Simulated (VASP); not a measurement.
# ZrSeS in VASP: further runs

One slab, ZrSeS, is run at these levels: PBE+D3(BJ); tasks: single point.

Program: VASP 6.6.1. These are calculated values, not measurements. Logs are shortened: lines on timing, memory, paths and dates and some standing lists are left out, and cuts for length are marked.

## Step 1: The cell of the first run

The cell holds a slab with vacuum, 6 atoms: a = 3.702 Å, b = 3.702 Å, c = 23.596 Å, α = 90.00°, β = 90.00°, γ = 120.00°.

The cell was built by a generator and needn't be a form met in nature.

## Step 2: Single point, PBE+D3(BJ) (upper layer slid by (0/6, 2/6) of the cell)

File INCAR:

```
SYSTEM = ZrSeS
PREC = Accurate
ENCUT = 520
EDIFF = 1E-6
ISMEAR = 0
SIGMA = 0.05
LREAL = .False.
LASPH = .True.
NELM = 100
ALGO = Fast
ISIF = 2
LWAVE = .False.
LCHARG = .False.
LDIPOL = .True.
IDIPOL = 3
DIPOL = 0.5 0.5 0.398
GGA = PE
IVDW = 12
NBANDS = 33
```

File KPOINTS:

```
Automatic mesh
0
Gamma
  9 9 1
  0 0 0
```

File POSCAR:

```
ZrSeS
1.0
    3.7015346297      0.0000000000      0.0000000000
   -1.8507673148      3.2056230224      0.0000000000
    0.0000000000      0.0000000000     23.5961113488
Zr S Se
2 2 2
Direct
    0.0000000000      0.0000000000      0.2605226801
   -0.3333333333      0.6666666667      0.5431139756
    0.3333333333      0.6666666667      0.3198855762
    0.0000000000      1.3333333333      0.6024768717
    0.6666666667      0.3333333333      0.1907093899
    0.3333333333      1.0000000000      0.4733006854
```

Potentials or basis: VASP PAW PBE potentials, release 64 (Zr_sv, S, Se).

Command:

```bash
$ cat potpaw_PBE.64/Zr_sv/POTCAR potpaw_PBE.64/S/POTCAR potpaw_PBE.64/Se/POTCAR > POTCAR
$ mpirun -np 1 vasp_std > vasp.out
```

OUTCAR:

```text
SYSTEM = ZrSeS
   PREC = Accurate
   ENCUT = 520
   EDIFF = 1E-6
   ISMEAR = 0
   LREAL = .False.
   LASPH = .True.
   NELM = 100
   ISIF = 2
   GGA = PE
   IVDW = 12
 IVDW          = 12

 ion  position               nearest neighbor table
   1  0.000  0.000  0.261-   3 2.56   3 2.56   3 2.56   5 2.70   5 2.70   5 2.70
   2  0.667  0.667  0.543-   4 2.56   4 2.56   4 2.56   6 2.70   6 2.70   6 2.70
   3  0.333  0.667  0.320-   1 2.56   1 2.56   1 2.56
   4  0.000  0.333  0.602-   2 2.56   2 2.56   2 2.56
   5  0.667  0.333  0.191-   1 2.70   1 2.70   1 2.70
   6  0.333  0.000  0.473-   2 2.70   2 2.70   2 2.70

  LATTYP: Found a hexagonal cell.
 ALAT       =     3.7015346297
 C/A-ratio  =     6.3746833974

  Lattice vectors:

 A1 = (   3.7015346297,   0.0000000000,   0.0000000000)
 A2 = (  -1.8507673148,   3.2056230224,   0.0000000000)
 A3 = (   0.0000000000,   0.0000000000,  23.5961113488)

Analysis of symmetry for initial positions (statically):
=====================================================================
 Subroutine PRICEL returns:
 Original cell was already a primitive cell.

 Routine SETGRP: Setting up the symmetry group for a
 hexagonal supercell.

 Subroutine GETGRP returns: Found  1 space group operations
 (whereof  1 operations were pure point group operations)
 out of a pool of 24 trial point group operations.

The static configuration has the point symmetry C_1 .

Analysis of symmetry for dynamics (positions and initial velocities):
=====================================================================
 Subroutine PRICEL returns:
 Original cell was already a primitive cell.

 Routine SETGRP: Setting up the symmetry group for a
 hexagonal supercell.

 Subroutine GETGRP returns: Found  1 space group operations
 (whereof  1 operations were pure point group operations)
 out of a pool of 24 trial point group operations.

The dynamic configuration has the point symmetry C_1 .

 Subroutine INISYM returns: Found  1 space group operations
 (whereof  1 operations are pure point group operations),
 and found     1 'primitive' translations

----------------------------------------------------------------------------------------

                                     Primitive cell

  volume of cell :     279.9850

  direct lattice vectors                    reciprocal lattice vectors
     3.701534630  0.000000000  0.000000000     0.270158218  0.155975920  0.000000000
    -1.850767315  3.205623022  0.000000000     0.000000000  0.311951840  0.000000000
     0.000000000  0.000000000 23.596111349     0.000000000  0.000000000  0.042379864

  length of vectors
     3.701534630  3.701534630 23.596111349     0.311951840  0.311951840  0.042379864

  position of ions in fractional coordinates (direct lattice)
     0.000000000  0.000000000  0.260522680
     0.666666667  0.666666667  0.543113976
     0.333333333  0.666666667  0.319885576
     0.000000000  0.333333333  0.602476872
     0.666666667  0.333333333  0.190709390
     0.333333333  0.000000000  0.473300685

  ion indices of the primitive-cell ions
   primitive index   ion index
                 1           1
                 2           2
                 3           3
                 4           4
                 5           5
                 6           6

----------------------------------------------------------------------------------------

 KPOINTS: Automatic mesh

Automatic generation of k-mesh.
 Grid dimensions read from file:
 generate k-points for:    9    9    1

 Generating k-lattice:

  Cartesian coordinates                     Fractional coordinates (reciprocal lattice)
     0.030017580  0.017330658  0.000000000     0.111111111  0.000000000  0.000000000
     0.000000000  0.034661316  0.000000000     0.000000000  0.111111111  0.000000000
     0.000000000  0.000000000  0.042379864     0.000000000  0.000000000  1.000000000

  Length of vectors
     0.034661316  0.034661316  0.042379864

  Shift w.r.t. Gamma in fractional coordinates (k-lattice)
     0.000000000  0.000000000  0.000000000

 Subroutine IBZKPT returns following result:
 ===========================================

 Found     41 irreducible k-points:

 Following reciprocal coordinates:
            Coordinates               Weight
  0.000000  0.000000  0.000000      1.000000
  0.111111  0.000000  0.000000      2.000000
  0.000000  0.111111  0.000000      2.000000
 -0.111111  0.111111  0.000000      2.000000
  0.222222  0.000000  0.000000      2.000000
  0.000000  0.222222  0.000000      2.000000
[... 16 lines left out ...]
  0.333333  0.111111  0.000000      2.000000
 -0.111111  0.444444  0.000000      2.000000
 [... further k-points ...]
   k-points           NKPTS =     41   k-points in BZ     NKDIM =     41   number of bands    NBANDS=     33
   number of dos      NEDOS =    301   number of ions     NIONS =      6
   total plane-waves  NPLWV = 141120
   dimension x,y,z NGX =    28 NGY =   28 NGZ =  180
   dimension x,y,z NGXF=    56 NGYF=   56 NGZF=  360
   ions per type =               2   2   2
   NGX,Y,Z   is equivalent  to a cutoff of  12.58, 12.58, 12.68 a.u.
   NGXF,Y,Z  is equivalent  to a cutoff of  25.15, 25.15, 25.36 a.u.
 SYSTEM =  ZrSeS
   PREC   = accura    normal or accurate (medium, high low for compatibility)
   ISTART =      0    job   : 0-new  1-cont  2-samecut
   ICHARG =      2    charge: 1-file 2-atom 10-const
   ISPIN  =      1    spin polarized calculation?
   LNONCOLLINEAR =      F non collinear calculations
   LSORBIT =      F    spin-orbit coupling
   LASPH  =      T    aspherical Exc in radial PAW
   ENCUT  =  520.0 eV  38.22 Ry    6.18 a.u.   6.88  6.88 43.87*2*pi/ulx,y,z
   NELM   =    100;   NELMIN=  2; NELMDL= -5     # of ELM steps
   EDIFF  = 0.1E-05   stopping-criterion for ELM
   LREAL  =      F    real-space projection
   EDIFFG = 0.1E-04   stopping-criterion for IOM
   NSW    =      0    number of steps for IOM
   IBRION =     -1    ionic relax: 0-MD 1-quasi-New 2-CG
   NFREE  =      0    steps in history (QN), initial steepest desc. (CG)
   ISIF   =      2    stress and relaxation
   ISYM   =      2    0-nonsym 1-usesym 2-fastsym
   POTIM  = 0.5000    time-step for ionic-motion
   TEBEG  =    0.0;   TEEND  =   0.0 temperature during run
   PSTRESS=    0.0 pullay stress
   NELECT =      48.0000    total number of electrons
   NUPDOWN=      -1.0000    fix difference up-down
   EMIN   =  10.00;   EMAX   =-10.00  energy-range for DOS
   EFERMI =   0.00;   METHOD = LEGACY
   ISMEAR =     0;   SIGMA  =   0.05  broadening in eV -4-tet -1-fermi 0-gaus
   EFERMI_NEDOS =   21; number of points for ismear=-14 and -15
   IALGO  =     68    algorithm
   IMIX   =      4    mixing-type and parameters
     AMIX     =   0.40;   BMIX     =  1.00
     AMIX_MAG =   1.60;   BMIX_MAG =  1.00
  volume/ion in A,a.u.               =      46.66       314.91
  Fermi-wavevector in a.u.,A,eV,Ry     =   0.909446  1.718604 11.253275  0.827092
  Thomas-Fermi vector in A             =   2.033492
   LORBIT       =      0    0 simple, 1 ext, 2 COOP (PROOUT), +10 PAW based schemes
   GGA     = PE    functional components
   LHFCALC =     F    Hartree Fock is set to
   AEXX    =    0.0000 exact exchange contribution
   IVDW    =    12    specifies the selected vdW correction
   LEPSILON=     F    determine dielectric tensor
   LRPA    =     F    only Hartree local field effects (RPA)
 non-spin polarized calculation
 RMM-DIIS sequential band-by-band and
 Gauss-broadening in eV      SIGMA  =   0.05
  energy-cutoff  :      520.00
  volume of cell :      279.98
 maximum number of plane-waves:      7570
   NGX = 13   NGY = 13   NGZ = 87

 number of electron      48.0000000 magnetization

 dipolmoment           0.000000      0.000000     -0.006173 electrons x Angstroem

 Free energy of the ion-electron system (eV)
  ---------------------------------------------------
  ext. energy  EPLUGINS =         0.00000000
  ---------------------------------------------------
  free energy    TOTEN  =       -41.01965470 eV

  energy without entropy =      -41.01965470  energy(sigma->0) =      -41.01965470

 E-fermi :  -0.1718     XC(G=0):  -5.4030

 val. band max:       -0.4124546276   @ k =   0.0000   0.0000   0.0000
 cond. band min:       0.1323090894   @ k =  -0.4444   0.4444   0.0000
 fundamental gap:      0.5447637171
 Fermi energy:        -0.1717996718

 k-point     1 :       0.0000    0.0000    0.0000
  band No.  band energies     occupation
      1     -49.7579      2.00000
      2     -49.7011      2.00000
      3     -27.8150      2.00000
      4     -27.7580      2.00000
      5     -27.6816      2.00000
      6     -27.6811      2.00000
[... 25 lines left out ...]
     32       4.6144      0.00000
     33       5.0376      0.00000

 k-point     2 :       0.1111    0.0000    0.0000
  band No.  band energies     occupation
      1     -49.7559      2.00000
      2     -49.6992      2.00000
      3     -27.8088      2.00000
      4     -27.7518      2.00000
      5     -27.7096      2.00000
      6     -27.6873      2.00000
[... 25 lines left out ...]
     32       3.7868      0.00000
     33       4.2753      0.00000
[... 754 lines left out ...]
     32       4.0969      0.00000
     33       4.7579      0.00000

 k-point    24 :      -0.1111    0.4444    0.0000
  band No.  band energies     occupation
      1     -49.7425      2.00000
      2     -49.6857      2.00000
      3     -27.8842      2.00000
      4     -27.8280      2.00000
      5     -27.7653      2.00000
      6     -27.7426      2.00000
[... 25 lines left out ...]
     32       4.0539      0.00000
     33       4.8516      0.00000

 [... further k-points ...]

------------------------ aborting loop because EDIFF is reached ----------------------------------------

 vacuum level on the upper side and lower side of the slab       (xc-potential included)        -0.194        -0.096

 Edisp (eV)   -1.77004

 E8    (eV) :    -0.7991

  FORCE on cell =-STRESS in cart. coord.  units (eV):
  Direction    XX          YY          ZZ          XY          YZ          ZX
  --------------------------------------------------------------------------------------
  -------------------------------------------------------------------------------------
  Total      -0.19163    -0.18514    -0.52233    -0.00854     0.06133    -0.01630
  in kB      -1.09658    -1.05946    -2.98899    -0.04887     0.35095    -0.09327
  external pressure =       -1.72 kB  Pullay stress =        0.00 kB

 VOLUME and BASIS-vectors are now :
 -----------------------------------------------------------------------------
  energy-cutoff  :      520.00
  volume of cell :      279.98
      direct lattice vectors                 reciprocal lattice vectors
     3.701534630  0.000000000  0.000000000     0.270158218  0.155975920  0.000000000
    -1.850767315  3.205623022  0.000000000     0.000000000  0.311951840  0.000000000
     0.000000000  0.000000000 23.596111349     0.000000000  0.000000000  0.042379864

 POSITION                                       TOTAL-FORCE (eV/Angst)
 -----------------------------------------------------------------------------------
      0.00000      0.00000      6.14732        -0.002330      0.000179      0.050118
      1.23384      2.13708     12.81538        -0.001039      0.000469     -0.034891
     -0.00000      2.13708      7.54806         0.004093     -0.010458      0.064117
     -0.61692      1.06854     14.21611        -0.000242      0.003035      0.006471
      1.85077      1.06854      4.50000         0.001630     -0.002060     -0.008962
      1.23384      0.00000     11.16806        -0.002112      0.008834     -0.076853
 -----------------------------------------------------------------------------------
    total drift:                                0.000137      0.000146     -0.000753

  FREE ENERGIE OF THE ION-ELECTRON SYSTEM (eV)
  ---------------------------------------------------
  free  energy   TOTEN  =       -42.7896958717 eV

  energy  without entropy=      -42.7896958717  energy(sigma->0) =      -42.78969587

 vacuum level on the upper side and lower side of the slab         5.229         5.327
```

It took 6.4 min on 1 thread of Intel Xeon 6975P-C (Granite Rapids), shared host; peak memory 0.59 GiB.

Results:

```yaml
Free_energy: -42.7897 eV
Largest_force: 0.077 eV/Å
Band_gap_on_the_k_mesh: 0.54 eV, indirect (least direct gap 1.19 eV)
Dispersion_energy_per_atom: -0.295 eV
```

Forces on the atoms (eV/Å):
```
Zr  -0.002  0.000  0.050
Zr  -0.001  0.000 -0.035
S    0.004 -0.010  0.064
S    0.000  0.003  0.006
Se   0.002 -0.002 -0.009
Se  -0.002  0.009 -0.077
```

## Step 3: Single point, PBE+D3(BJ) (upper layer slid by (0/6, 3/6) of the cell)

File INCAR:

```
SYSTEM = ZrSeS
PREC = Accurate
ENCUT = 520
EDIFF = 1E-7
ISMEAR = 0
SIGMA = 0.05
LREAL = .FALSE.
LASPH = .TRUE.
NELM = 100
ALGO = Fast
ISIF = 2
LWAVE = .FALSE.
LCHARG = .TRUE.
LDIPOL = .TRUE.
IDIPOL = 3
DIPOL = 0.5 0.5 0.398
GGA = PE
IVDW = 12
LELF = .TRUE.
LVHAR = .TRUE.
LVACPOTAV = .TRUE.
NBANDS = 33
```

File KPOINTS:

```
Automatic mesh
0
G
  9 9 1
  0 0 0
```

File POSCAR:

```
ZrSeS
1.0
    3.7015346297      0.0000000000      0.0000000000
   -1.8507673148      3.2056230224      0.0000000000
    0.0000000000      0.0000000000     23.5961113488
Zr S Se
2 2 2
Direct
    0.0000000000      0.0000000000      0.2605226801
   -0.3333333333      0.8333333333      0.5431139756
    0.3333333333      0.6666666667      0.3198855762
    0.0000000000      1.5000000000      0.6024768717
    0.6666666667      0.3333333333      0.1907093899
    0.3333333333      1.1666666667      0.4733006854
```

Potentials or basis: VASP PAW PBE potentials, release 64 (Zr_sv, S, Se).

Command:

```bash
$ cat potpaw_PBE.64/Zr_sv/POTCAR potpaw_PBE.64/S/POTCAR potpaw_PBE.64/Se/POTCAR > POTCAR
$ mpirun -np 1 vasp_std > vasp.out
```

Run time: 4.6 min. Hardware: 1 thread of Intel Xeon 6975P-C (Granite Rapids), shared host; peak memory 0.48 GiB.

The run converged. Its results:

```
Free energy                            : -42.7939 eV
Largest force                          : 0.091 eV/Å
Band gap on the k mesh                 : 0.56 eV, indirect (least direct gap 1.19 eV)
Dispersion energy per atom             : -0.295 eV
Ionisation potential of the upper face : 5.71 eV
```

Forces on the atoms (eV/Å):
```
Zr  -0.002 -0.001  0.053
Zr  -0.001  0.000 -0.034
S   -0.002 -0.001  0.076
S    0.001  0.001  0.005
Se   0.000  0.000 -0.009
Se   0.003  0.002 -0.091
```

Levels at points of the mesh, in eV from the valence-band top:
```csv
k point,band 22,band 23,band 24,band 25,band 26,band 27
"(0.00, 0.00, 0.00)",-0.06,-0.01,0.00,1.19,1.19,1.24
```

## Step 4: Single point, PBE+D3(BJ) (upper layer slid by (2/6, 1/6) of the cell)

File INCAR:

```
SYSTEM = ZrSeS
PREC = Accurate ; ENCUT = 520
EDIFF = 1E-6 ; ISMEAR = 0
SIGMA = 0.05 ; LREAL = .False.
LASPH = .True. ; NELM = 80
ALGO = Fast ; ISIF = 2
LWAVE = .False. ; LCHARG = .False.
LDIPOL = .True. ; IDIPOL = 3
DIPOL = 0.5 0.5 0.398 ; GGA = PE
IVDW = 12 ; NBANDS = 33
```

File KPOINTS:

```
regular mesh
0
Gamma
  9 9 1
  0 0 0
```

File POSCAR:

```
ZrSeS
1.0
    3.7015346297      0.0000000000      0.0000000000
   -1.8507673148      3.2056230224      0.0000000000
    0.0000000000      0.0000000000     23.5961113488
Zr S Se
2 2 2
Direct
    0.0000000000      0.0000000000      0.2605226801
    0.0000000000      0.5000000000      0.5431139756
    0.3333333333      0.6666666667      0.3198855762
    0.3333333333      1.1666666667      0.6024768717
    0.6666666667      0.3333333333      0.1907093899
    0.6666666667      0.8333333333      0.4733006854
```

Command:

```bash
$ cat potpaw_PBE.64/Zr_sv/POTCAR potpaw_PBE.64/S/POTCAR potpaw_PBE.64/Se/POTCAR > POTCAR
$ mpirun -np 1 vasp_std > vasp.out
```

Wall time 4 min (1 thread of Intel Xeon 6975P-C (Granite Rapids), shared host); peak memory 0.48 GiB.

It converged, with:

```
Free energy                : -42.7866 eV
Largest force              : 0.068 eV/Å
Band gap on the k mesh     : 0.53 eV, indirect (least direct gap 1.19 eV)
Dispersion energy per atom : -0.295 eV
```

Forces in eV/Å, atoms in the order of the input:
```
Zr   0.003  0.002  0.048
Zr   0.001  0.001 -0.034
S   -0.010 -0.006  0.055
S    0.002  0.001  0.007
Se  -0.003 -0.002 -0.009
Se   0.007  0.004 -0.067
```

Levels at points of the mesh, in eV from the valence-band top:
| k point | band 20 | band 21 | band 22 | band 23 | band 24 | band 25 | band 26 | band 27 | band 28 | band 29 |
| --- | --- | --- | --- | --- | --- | --- | --- | --- | --- | --- |
| (0.00, 0.00, 0.00) | -0.94 | -0.07 | -0.06 | 0.00 | 0.00 | 1.19 | 1.19 | 1.24 | 1.24 | 1.87 |

## Step 5: Single point, PBE+D3(BJ) (upper layer slid by (0/6, 0/6) of the cell)

File INCAR:

```
SYSTEM = ZrSeS
ALGO = Fast
DIPOL = 0.5 0.5 0.398
EDIFF = 1E-6
ENCUT = 520
GGA = PE
IDIPOL = 3
ISIF = 2
ISMEAR = 0
IVDW = 12
LASPH = .TRUE.
LCHARG = .TRUE.
LDIPOL = .TRUE.
LELF = .TRUE.
LREAL = .FALSE.
LVACPOTAV = .TRUE.
LVHAR = .TRUE.
LWAVE = .FALSE.
NBANDS = 33
NELM = 100
PREC = Accurate
SIGMA = 0.05
```

File KPOINTS:

```
k-points
0
G
  9 9 1
  0 0 0
```

File POSCAR:

```
ZrSeS
1.0
    3.7015346297      0.0000000000      0.0000000000
   -1.8507673148      3.2056230224      0.0000000000
    0.0000000000      0.0000000000     23.5961113488
Zr S Se
2 2 2
Direct
    0.0000000000      0.0000000000      0.2605226801
   -0.3333333333      0.3333333333      0.5431139756
    0.3333333333      0.6666666667      0.3198855762
    0.0000000000      1.0000000000      0.6024768717
    0.6666666667      0.3333333333      0.1907093899
    0.3333333333      0.6666666667      0.4733006854
```

Command:

```bash
$ cat potpaw_PBE.64/Zr_sv/POTCAR potpaw_PBE.64/S/POTCAR potpaw_PBE.64/Se/POTCAR > POTCAR
$ mpirun -np 1 vasp_std > vasp.out
```

Run time: 2.1 min. Hardware: 1 thread of Intel Xeon 6975P-C (Granite Rapids), shared host; peak memory 0.43 GiB.

The run converged. Its results:

- Free energy: -42.7771 eV
- Largest force: 0.042 eV/Å
- Band gap on the k mesh: 0.54 eV, indirect (least direct gap 1.17 eV)
- Dispersion energy per atom: -0.295 eV
- Ionisation potential of the upper face: 5.70 eV

Forces in eV/Å, atoms in the order of the input:
```
Zr   0.000  0.000  0.042
Zr   0.000  0.000 -0.038
S    0.000  0.000  0.026
S    0.000  0.000  0.009
Se   0.000  0.000 -0.009
Se   0.000  0.000 -0.031
```

Levels at points of the mesh, in eV from the valence-band top:
```
           k point  band 20  band 21  band 22  band 23  band 24  band 25  band 26  band 27  band 28  band 29
(0.00, 0.00, 0.00)    -0.92    -0.09    -0.09     0.00     0.00     1.17     1.17     1.24     1.24     1.83
```

## Step 6: Summary

```tsv
cell	further INCAR settings	gap on the mesh (eV)	largest force (eV/Å)
upper layer slid by (0/6, 2/6) of the cell	ALGO = Fast; EDIFF = 1e-06; NBANDS = 33	0.54	0.08
upper layer slid by (0/6, 3/6) of the cell	ALGO = Fast; EDIFF = 1e-07; NBANDS = 33	0.56	0.09
upper layer slid by (2/6, 1/6) of the cell	ALGO = Fast; EDIFF = 1e-06; NBANDS = 33	0.53	0.07
upper layer slid by (0/6, 0/6) of the cell	ALGO = Fast; EDIFF = 1e-06; NBANDS = 33	0.54	0.04
```

Alike in all rows: task single point; level PBE+D3(BJ); potentials or basis VASP PAW PBE potentials, release 64 (Zr_sv, S, Se); no spin polarisation; k mesh 9 × 9 × 1; cutoff (eV) 520; smearing gaussian 0.05 eV.

Total energies depend on the potentials used, so only differences within one code and one set of settings carry meaning.
